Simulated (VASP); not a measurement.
Input:

```
AlNi3
1.0
    3.51857     0.00000     0.00000
    0.00000     3.51857     0.00000
    0.00000     0.00000     3.51857
Al Ni
1 3
Cartesian
  0.00000   0.00000   0.00000
  0.00000   1.75929   1.75929
  1.75929   0.00000   1.75929
  1.75929   1.75929   0.00000
```
Starting moments (μB, in the order of the record's atoms Al Ni Ni Ni): 0.0 0.2 0.2 0.2.

Calculation: PBEsol GGA, VASP's PBE PAW potentials (set 64) (plane waves; VASP). Run with 480 eV cut-off, 12×12×12 Γ-centred mesh, first-order Methfessel-Paxton smearing of 0.10 eV, potentials Al Ni.

Each row applies one change to this cell, which was relaxed at other settings and keeps the small stress of the first row; at a fixed cut-off the stress holds a Pulay part, so it need not integrate to ΔE exactly. Stress is in GPa, positive when the cell is compressed.

| change | ΔE (meV/atom) | σxx | σyy | σzz | largest shear component, with its sign (GPa) | largest force (eV/Å) | moment (μB) |
|---|---|---|---|---|---|---|---|
| none | 0.0 | 0.15 | 0.15 | 0.15 | 0.00 | 0.000 | 0.70 |
| isotropic strain of +0.5 % | 1.3 | -2.78 | -2.78 | -2.78 | 0.00 | 0.000 | 0.71 |
| isotropic strain of -0.5 % | 1.8 | 3.30 | 3.30 | 3.30 | 0.00 | 0.000 | 0.70 |
| isotropic strain of +1.0 % | (withheld) | (withheld) | (withheld) | (withheld) | (withheld) | (withheld) | (withheld) |
| isotropic strain of -1.0 % | 6.8 | 6.69 | 6.69 | 6.69 | 0.00 | 0.000 | 0.69 |
| isotropic strain of +1.5 % | 12.7 | -8.01 | -8.01 | -8.01 | 0.00 | 0.000 | 0.72 |
| isotropic strain of -1.5 % | 17.7 | 10.06 | 10.06 | 10.06 | 0.00 | 0.000 | 0.00 |
| isotropic strain of +2.0 % | (withheld) | (withheld) | (withheld) | (withheld) | (withheld) | (withheld) | (withheld) |
| isotropic strain of -2.0 % | 29.5 | 13.97 | 13.97 | 13.97 | 0.00 | 0.000 | 0.00 |
| isotropic strain of +2.5 % | 34.5 | -12.51 | -12.51 | -12.51 | 0.00 | 0.000 | 0.73 |
| isotropic strain of -2.5 % | 45.1 | 18.14 | 18.14 | 18.14 | 0.00 | 0.000 | 0.00 |
| isotropic strain of +3.0 % | 49.0 | -14.50 | -14.50 | -14.50 | 0.00 | 0.000 | 0.74 |
| isotropic strain of -3.0 % | 64.8 | 22.69 | 22.69 | 22.69 | 0.00 | 0.000 | 0.00 |

Task: Complete the blanks.

Result: 
- isotropic strain of +2.0 %, ΔE (meV/atom): 22.3
- isotropic strain of +2.0 %, σxx: -10.35
- isotropic strain of +2.0 %, σyy: -10.35
- isotropic strain of +2.0 %, σzz: -10.35
- isotropic strain of +2.0 %, largest shear component, with its sign (GPa): 0.00
- isotropic strain of +2.0 %, largest force (eV/Å): 0.000
- isotropic strain of +2.0 %, moment (μB): 0.73
- isotropic strain of +1.0 %, ΔE (meV/atom): 5.6
- isotropic strain of +1.0 %, σxx: -5.49
- isotropic strain of +1.0 %, σyy: -5.49
- isotropic strain of +1.0 %, σzz: -5.49
- isotropic strain of +1.0 %, largest shear component, with its sign (GPa): 0.00
- isotropic strain of +1.0 %, largest force (eV/Å): 0.000
- isotropic strain of +1.0 %, moment (μB): 0.72

Failed runs are left out, and for metals the shear rows, which the mesh's noise covers.

The compound is Ni3Al in the L1_2 structure. The start was ferromagnetic, and other orders were not tried in this run; moments are per four-atom cell. At -1.5 % and beyond, the runs fell from the small starting moments to a non-magnetic solution. Between -1.0 % and -1.5 % ΔE rises by more than the stress accounts for, so the non-magnetic solution at -1.5 % lies above the ferromagnetic one, and the zeros do not mark the strain at which the ground state loses its moment.
